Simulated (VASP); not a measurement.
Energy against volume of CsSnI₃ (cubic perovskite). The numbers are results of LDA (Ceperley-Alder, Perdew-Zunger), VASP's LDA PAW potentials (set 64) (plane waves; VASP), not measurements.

```csv
V (Å³/atom),E (eV/atom)
41.125,-3.18355
42.437,-3.19551
43.750,-3.20085
45.062,-3.20061
46.375,-3.19628
```

Question: Fit a third-order Birch-Murnaghan equation of state.

Answer: 
* **volume per atom**: 44.36 Å³/atom
* **bulk modulus**: 19.8 GPa
* **pressure derivative of the bulk modulus**: 6.93
* **lattice constant a**: 6.053 Å

The compound is CsSnI3 in the cubic perovskite structure, the ideal cubic form; the compound distorts at low or room temperature.
